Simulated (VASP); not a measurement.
OSZICAR of a VASP run on Yb (fcc):

File OSZICAR:
```
       N       E                     dE             d eps       ncg     rms          rms(c)
DAV:   1     0.264036920231E+01    0.26404E+01   -0.38519E+03  2184   0.935E+02
DAV:   2    -0.139235946811E+01   -0.40327E+01   -0.39771E+01  2484   0.600E+01
DAV:   3    -0.144076025493E+01   -0.48401E-01   -0.47449E-01  2934   0.694E+00
DAV:   4    -0.144101547109E+01   -0.25522E-03   -0.25470E-03  2502   0.389E-01
DAV:   5    -0.144101868457E+01   -0.32135E-05   -0.32129E-05  2856   0.353E-02    0.730E+00
DAV:   6    -0.144941646900E+01   -0.83978E-02   -0.12835E-03  2256   0.445E-01    0.437E+00
DAV:   7    -0.145429852620E+01   -0.48821E-02   -0.28315E-03  2190   0.698E-01    0.538E-02
DAV:   8    -0.145432491928E+01   -0.26393E-04   -0.88899E-05  2544   0.119E-01    0.141E-02
DAV:   9    -0.145432883110E+01   -0.39118E-05   -0.66933E-06  2466   0.349E-02    0.386E-03
DAV:  10    -0.145432771357E+01    0.11175E-05   -0.25308E-06  2292   0.167E-02    0.349E-03
DAV:  11    -0.145432777542E+01   -0.61844E-07   -0.72503E-08  1314   0.323E-03
   1 F= -.14543278E+01 E0= -.14537816E+01  d E =-.163849E-02
```

Q: Which electronic solver shows in the log?

A: It is blocked Davidson (ALGO = Normal, or the opening steps of other solvers). The INCAR had ALGO = Normal.

Q: Can the final energy be trusted as converged?

A: The run converged. It stopped with EDIFF = 1E-6, NELM = 100 (PBE GGA, plane waves, VASP's PBE PAW potentials (set 64)). The 4f electrons are frozen in the core of the lanthanide potential, so the filled 4f levels of divalent Yb are missing from the bands.

The crystal is metallic Yb in an fcc cell strained to face-centred orthorhombic (Fmmm), with one atom per primitive cell. The cell was not relaxed at this level. The run is one of a series of settings (NBANDS = 6 against the base run), some of them coarse on purpose.
